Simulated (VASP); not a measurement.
# OsO3 (P4/mmm) in VASP: reference runs

Reference runs on OsO3: the cell as given.

Program: VASP 6.6.1. These are calculated values, not measurements. Logs are shortened: lines on timing, memory, paths and dates and some standing lists are left out, and cuts for length are marked.

## (1) The structure

Symmetry: P4/mmm, No. 123, tetragonal system. Conventional cell: a = 2.755 Å, b = 2.755 Å, c = 6.980 Å, α = 90.00°, β = 90.00°, γ = 90.00°. Around Os (site symmetry 4/mmm) lie 8 O at 2.54 Å and 4 Os at 2.75 Å. O (site symmetry 4mm) is surrounded by 4 Os at 2.54 Å and 8 O at 2.69 to 2.75 Å. O (site symmetry 4/mmm) is surrounded by 12 O at 2.69 to 2.75 Å.

The cell was built by a generator and needn't be a form met in nature.

## (2) Single point, PBE

Contents of INCAR:

```
SYSTEM = OsO3
ALGO = Normal ; EDIFF = 1E-7
ENCUT = 520 ; GGA = PE
ISIF = 2 ; ISMEAR = -1
LASPH = .True. ; LCHARG = .False.
LREAL = .False. ; LWAVE = .False.
NBANDS = 21 ; NELM = 80
PREC = Accurate ; SIGMA = 0.05
```

Contents of KPOINTS:

```
k-points
0
Gamma
  10 10 4
  0 0 0
```

Contents of POSCAR:

```
OsO3
1.0
    2.7545844600      0.0000000000      0.0000000000
    0.0000000000      2.7545844600      0.0000000000
    0.0000000000      0.0000000000      6.9795482800
Os O
1 3
Direct
    0.0000000000      0.0000000000      0.0000000000
    0.5000000000      0.5000000000      0.7661913000
    0.0000000000      0.0000000000      0.5000000000
    0.5000000000      0.5000000000      0.2338087000
```

Potentials or basis: VASP PAW PBE potentials, release 64 (Os, O).

The run is started by

```console
$ cat potpaw_PBE.64/Os/POTCAR potpaw_PBE.64/O/POTCAR > POTCAR
$ mpirun -np 1 vasp_std > vasp.out
```

OUTCAR:

```text
SYSTEM = OsO3
   EDIFF = 1E-7
   ENCUT = 520
   GGA = PE
   ISIF = 2
   ISMEAR = -1
   LASPH = .True.
   LREAL = .False.
   NELM = 80
   PREC = Accurate

 ion  position               nearest neighbor table
   1  0.000  0.000  0.000-   2 2.54   4 2.54   2 2.54   4 2.54   2 2.54   4 2.54   2 2.54   4 2.54

   2  0.500  0.500  0.766-   1 2.54   1 2.54   1 2.54   1 2.54
   3  0.000  0.000  0.500-
   4  0.500  0.500  0.234-   1 2.54   1 2.54   1 2.54   1 2.54

  LATTYP: Found a simple tetragonal cell.
 ALAT       =     2.7545844600
 C/A-ratio  =     2.5337935291

  Lattice vectors:

 A1 = (   2.7545844600,   0.0000000000,   0.0000000000)
 A2 = (   0.0000000000,   2.7545844600,   0.0000000000)
 A3 = (   0.0000000000,   0.0000000000,   6.9795482800)

Analysis of symmetry for initial positions (statically):
=====================================================================
 Subroutine PRICEL returns:
 Original cell was already a primitive cell.

 Routine SETGRP: Setting up the symmetry group for a
 simple tetragonal supercell.

 Subroutine GETGRP returns: Found 16 space group operations
 (whereof 16 operations were pure point group operations)
 out of a pool of 16 trial point group operations.

The static configuration has the point symmetry D_4h.

Analysis of symmetry for dynamics (positions and initial velocities):
=====================================================================
 Subroutine PRICEL returns:
 Original cell was already a primitive cell.

 Routine SETGRP: Setting up the symmetry group for a
 simple tetragonal supercell.

 Subroutine GETGRP returns: Found 16 space group operations
 (whereof 16 operations were pure point group operations)
 out of a pool of 16 trial point group operations.

The dynamic configuration has the point symmetry D_4h.

 Subroutine INISYM returns: Found 16 space group operations
 (whereof 16 operations are pure point group operations),
 and found     1 'primitive' translations

----------------------------------------------------------------------------------------

                                     Primitive cell

  volume of cell :      52.9590

  direct lattice vectors                    reciprocal lattice vectors
     2.754584460  0.000000000  0.000000000     0.363031163  0.000000000  0.000000000
     0.000000000  2.754584460  0.000000000     0.000000000  0.363031163  0.000000000
     0.000000000  0.000000000  6.979548280     0.000000000  0.000000000  0.143275748

  length of vectors
     2.754584460  2.754584460  6.979548280     0.363031163  0.363031163  0.143275748
[... 86 lines left out ...]
   LREAL  =      F    real-space projection
   EDIFFG = 0.1E-05   stopping-criterion for IOM
   NSW    =      0    number of steps for IOM
   IBRION =     -1    ionic relax: 0-MD 1-quasi-New 2-CG
   NFREE  =      0    steps in history (QN), initial steepest desc. (CG)
   ISIF   =      2    stress and relaxation
   ISYM   =      2    0-nonsym 1-usesym 2-fastsym
   POTIM  = 0.5000    time-step for ionic-motion
   TEBEG  =    0.0;   TEEND  =   0.0 temperature during run
   PSTRESS=    0.0 pullay stress
   NELECT =      26.0000    total number of electrons
   NUPDOWN=      -1.0000    fix difference up-down
   EMIN   =  10.00;   EMAX   =-10.00  energy-range for DOS
   EFERMI =   0.00;   METHOD = LEGACY
   ISMEAR =    -1;   SIGMA  =   0.05  broadening in eV -4-tet -1-fermi 0-gaus
   EFERMI_NEDOS =   21; number of points for ismear=-14 and -15
   IALGO  =     38    algorithm
   IMIX   =      4    mixing-type and parameters
     AMIX     =   0.40;   BMIX     =  1.00
     AMIX_MAG =   1.60;   BMIX_MAG =  1.00
  volume/ion in A,a.u.               =      13.24        89.35
  Fermi-wavevector in a.u.,A,eV,Ry     =   1.291475  2.440534 22.693273  1.667909
  Thomas-Fermi vector in A             =   2.423243
   LORBIT       =      0    0 simple, 1 ext, 2 COOP (PROOUT), +10 PAW based schemes
   GGA     = PE    functional components
   LHFCALC =     F    Hartree Fock is set to
   AEXX    =    0.0000 exact exchange contribution
   IVDW    =     0    specifies the selected vdW correction
   LEPSILON=     F    determine dielectric tensor
   LRPA    =     F    only Hartree local field effects (RPA)
 non-spin polarized calculation
  energy-cutoff  :      520.00
  volume of cell :       52.96
 maximum number of plane-waves:      1450
   NGX = 11   NGY = 11   NGZ = 25

 number of electron      26.0000006 magnetization

 Free energy of the ion-electron system (eV)
  ---------------------------------------------------
  ext. energy  EPLUGINS =         0.00000000
  ---------------------------------------------------
  free energy    TOTEN  =       -19.29919622 eV

  energy without entropy =      -19.26321622  energy(sigma->0) =      -19.28120622

 E-fermi :   1.2978     XC(G=0): -10.7494

 val. band max:        1.2899976761   @ k =   0.5000   0.3000   0.5000
 cond. band min:       1.3027582370   @ k =   0.2000   0.1000   0.5000
 fundamental gap:      0.0127605609
 Fermi energy:         1.2977674799

 k-point     1 :       0.0000    0.0000    0.0000
  band No.  band energies     occupation
      1     -16.9051      2.00000
      2     -16.3906      2.00000
      3     -14.5777      2.00000
      4      -5.4617      2.00000
      5      -3.7023      2.00000
      6      -1.8202      2.00000
[... 565 lines left out ...]
     20      14.7060      0.00000
     21      15.3910      0.00000

 [... further k-points ...]

------------------------ aborting loop because EDIFF is reached ----------------------------------------

  FORCE on cell =-STRESS in cart. coord.  units (eV):
  Direction    XX          YY          ZZ          XY          YZ          ZX
  --------------------------------------------------------------------------------------
  -------------------------------------------------------------------------------------
  Total       -9.1473275     -9.1473275    -15.1388675      0.0000000      0.0000000      0.0000000
  in kB     -276.7357755   -276.7357755   -457.9989357      0.0000000      0.0000000      0.0000000
  external PRESSURE =    -337.1568289 kB  Pullay stress =       0.0000000 kB

 VOLUME and BASIS-vectors are now :
 -----------------------------------------------------------------------------
  energy-cutoff  :      520.00
  volume of cell :       52.96
      direct lattice vectors                 reciprocal lattice vectors
     2.754584460  0.000000000  0.000000000     0.363031163  0.000000000  0.000000000
     0.000000000  2.754584460  0.000000000     0.000000000  0.363031163  0.000000000
     0.000000000  0.000000000  6.979548280     0.000000000  0.000000000  0.143275748

 POSITION                                       TOTAL-FORCE (eV/Angst)
 -----------------------------------------------------------------------------------
      0.00000      0.00000      0.00000         0.000000     -0.000000      0.000000
      1.37729      1.37729      5.34767         0.000000     -0.000000      4.053311
      0.00000      0.00000      3.48977         0.000000     -0.000000      0.000000
      1.37729      1.37729      1.63188        -0.000000      0.000000     -4.053311
 -----------------------------------------------------------------------------------
    total drift:                                0.000000      0.000000      0.000000

  FREE ENERGIE OF THE ION-ELECTRON SYSTEM (eV)
  ---------------------------------------------------
  free  energy   TOTEN  =       -19.2991962197 eV

  energy  without entropy=      -19.2632162216  energy(sigma->0) =      -19.28120622
```

OSZICAR:

```text
N       E                     dE             d eps       ncg     rms          rms(c)
DAV:   1     0.141383494153E+03    0.14138E+03   -0.13599E+04  2782   0.116E+03
DAV:   2    -0.209152806583E+02   -0.16230E+03   -0.15200E+03  2945   0.290E+02
DAV:   3    -0.313063315125E+02   -0.10391E+02   -0.10149E+02  3116   0.699E+01
DAV:   4    -0.314042973265E+02   -0.97966E-01   -0.97875E-01  3021   0.823E+00
[... 20 lines left out ...]
DAV:  25    -0.192991961223E+02    0.97113E-06   -0.45017E-06  3176   0.108E-02    0.511E-03
DAV:  26    -0.192991983231E+02   -0.22008E-05   -0.97838E-06  3374   0.657E-03    0.216E-02
DAV:  27    -0.192991963933E+02    0.19298E-05   -0.59935E-06  2612   0.505E-03    0.633E-03
DAV:  28    -0.192991962247E+02    0.16861E-06   -0.57123E-07  1724   0.235E-03    0.171E-03
DAV:  29    -0.192991962197E+02    0.49758E-08   -0.25695E-08  1468   0.109E-03
   1 F= -.19299196E+02 E0= -.19281206E+02  d E =-.359800E-01
```

Run time: 72 s. Hardware: 1 thread of Intel Xeon Platinum 8488C (Sapphire Rapids), shared host; peak memory 0.2 GiB.

What came out:

```
Free energy            : -19.2992 eV
Pressure               : -33.7 GPa
Largest force          : 4.053 eV/Å
Band gap on the k mesh : none (metal or under the smearing width)
```

Forces in eV/Å, atoms in the order of the input:
```
Os   0.000  0.000  0.000
O    0.000  0.000  4.053
O    0.000  0.000  0.000
O    0.000  0.000 -4.053
```

Levels at points of the mesh, in eV from the Fermi level:
```tsv
k point	band 9	band 10	band 11	band 12	band 13	band 14	band 15	band 16	band 17	band 18
(0.00, 0.00, 0.00)	-1.89	-1.47	-1.47	-0.29	0.35	0.35	0.57	1.07	1.07	1.60
(0.50, 0.00, 0.00)	-2.61	-1.22	-1.05	-0.15	-0.13	0.13	0.29	0.44	1.06	5.94
(0.50, 0.50, 0.00)	-1.84	-1.11	-1.11	-0.67	-0.37	0.07	0.36	0.36	2.24	7.89
(0.00, 0.00, 0.50)	-2.01	-1.37	-1.37	-1.01	0.20	0.20	0.57	1.15	1.15	2.25
(0.50, 0.00, 0.50)	-2.61	-1.84	-1.05	-0.30	-0.13	0.29	0.44	0.53	1.14	5.88
(0.50, 0.50, 0.50)	-1.97	-1.49	-1.49	-1.03	0.07	0.18	0.61	0.61	2.24	7.85
```

Caveat: the pressure on the cell as given is tens of GPa; forces of over 1 eV/Å show positions far from the minimum, so gaps and moduli don't describe the material at rest. The run has no spin-orbit coupling, so splittings on Os are missing.
